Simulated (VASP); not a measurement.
All values below come from PBEsol GGA, VASP's PBE PAW potentials (set 64) (plane waves; VASP).

VASP ran on this input.

**POSCAR**
```
CoPt
2.6587480
  0.9999999759   0.0000000000   0.0000000000
  0.0000000000   0.9999999759   0.0000000000
  0.0000000000   0.0000000000   1.3745761457
Co Pt
1 1
direct
  0.0000000000   0.0000000000   0.0000000000
  0.5000000000   0.5000000000   0.5000000000
```

### INCAR
```
SYSTEM = CoPt
PREC = Accurate
ENCUT = 520
EDIFF = 1E-7
NELM = 100
ALGO = Normal
LREAL = .FALSE.
LASPH = .TRUE.
ISMEAR = -5
GGA = PS
LMAXMIX = 6
ISPIN = 2
MAGMOM = 1.8 0.4
LORBIT = 11
LWAVE = .FALSE.
LCHARG = .TRUE.
NEDOS = 601
ISIF = 2
```

File KPOINTS:
```
K-points
0
gamma
15 15 11
```

POTCAR, in this order: Co Pt (PBE.64 set). Program: vasp_std.

Unless said otherwise, spin-orbit coupling is left out, though it shifts the bands of the heavy elements here.

Question: Estimate the energy per atom (σ→0), cell moment, band gap (on the k-mesh).

Answer: 
* **energy per atom (σ→0)**: -716.3 kJ/mol of atoms
* **cell moment**: 2.20 μB
* **band gap (on the k-mesh)**: none (metal, semimetal or under 0.01 eV)

OSZICAR:
```
...
DAV:  11    -0.148488754274E+02    0.43691E-03   -0.11866E-03 16868   0.757E-01    0.213E-01
DAV:  12    -0.148486107235E+02    0.26470E-03   -0.20266E-04 16788   0.338E-01    0.683E-02
DAV:  13    -0.148485898408E+02    0.20883E-04   -0.36248E-05 15894   0.959E-02    0.318E-02
DAV:  14    -0.148485966045E+02   -0.67637E-05   -0.15873E-05 18208   0.446E-02    0.133E-02
DAV:  15    -0.148485981557E+02   -0.15512E-05   -0.67735E-07 14490   0.189E-02    0.647E-03
DAV:  16    -0.148485983268E+02   -0.17109E-06   -0.41308E-07 10284   0.123E-02    0.257E-03
DAV:  17    -0.148485982804E+02    0.46393E-07   -0.50531E-08  6636   0.363E-03
   1 F= -.14848598E+02 E0= -.14848598E+02  d E =0.000000E+00  mag=     2.1954
```

The compound is CoPt in the L1_0 structure. It was relaxed first.
